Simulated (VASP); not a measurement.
Level of theory: PBE GGA, VASP's PBE PAW potentials (set 64) (plane waves; VASP).

The input files of a VASP run:

File KPOINTS:
```
Automatic mesh
0
Gamma
12 12 12
0 0 0
```

### INCAR
```
SYSTEM = ZrN
PREC = Accurate
ENCUT = 530
EDIFF = 1E-6
NELM = 100
ALGO = Normal
LREAL = .FALSE.
LASPH = .TRUE.
ISMEAR = 1
SIGMA = 0.1
GGA = PE
LMAXMIX = 4
LWAVE = .FALSE.
LCHARG = .FALSE.
IBRION = 2
ISIF = 3
NSW = 60
EDIFFG = -0.01
```

**POSCAR**
```
ZrN
1
    0.0000000000     2.2900000000     2.2900000000
    2.2900000000     0.0000000000     2.2900000000
    2.2900000000     2.2900000000     0.0000000000
Zr N
1 1
Direct
  0.0000000000   0.0000000000   0.0000000000
  0.5000000000   0.5000000000   0.5000000000
```

POTCAR, in this order: Zr_sv N (PBE.64 set). Program: vasp_std.

What does the run give for the energy per atom (σ→0), volume per atom, band gap (on the k-mesh)?

```json
{
  "energy per atom (σ→0)": "-10.189 eV/atom",
  "band gap (on the k-mesh)": "none (metal, semimetal or under 0.01 eV)",
  "volume_per_atom": "12.13 Å³/atom"
}
```

OSZICAR:
```
...
DAV:   1    -0.204115646243E+02   -0.39861E-01   -0.11805E+00  1736   0.128E+01    0.236E+00
DAV:   2    -0.203820740271E+02    0.29491E-01   -0.66654E-02  1748   0.315E+00    0.713E-01
DAV:   3    -0.203765038733E+02    0.55702E-02   -0.39428E-02  2492   0.180E+00    0.346E-01
DAV:   4    -0.203770449372E+02   -0.54106E-03   -0.65111E-04  2080   0.314E-01    0.194E-01
DAV:   5    -0.203775885051E+02   -0.54357E-03   -0.41014E-04  2712   0.122E-01    0.776E-02
DAV:   6    -0.203777572170E+02   -0.16871E-03   -0.23841E-04  2808   0.103E-01    0.124E-02
DAV:   7    -0.203777575048E+02   -0.28779E-06   -0.21480E-06  1900   0.169E-02
   3 F= -.20377758E+02 E0= -.20378014E+02  d E =-.198748E-02
```

The compound is ZrN in the rock salt structure. This run relaxes it. Symmetry was kept, so distortions that lower it aren't found. The electron count is odd and the run is not spin-polarised, which forces a metal.
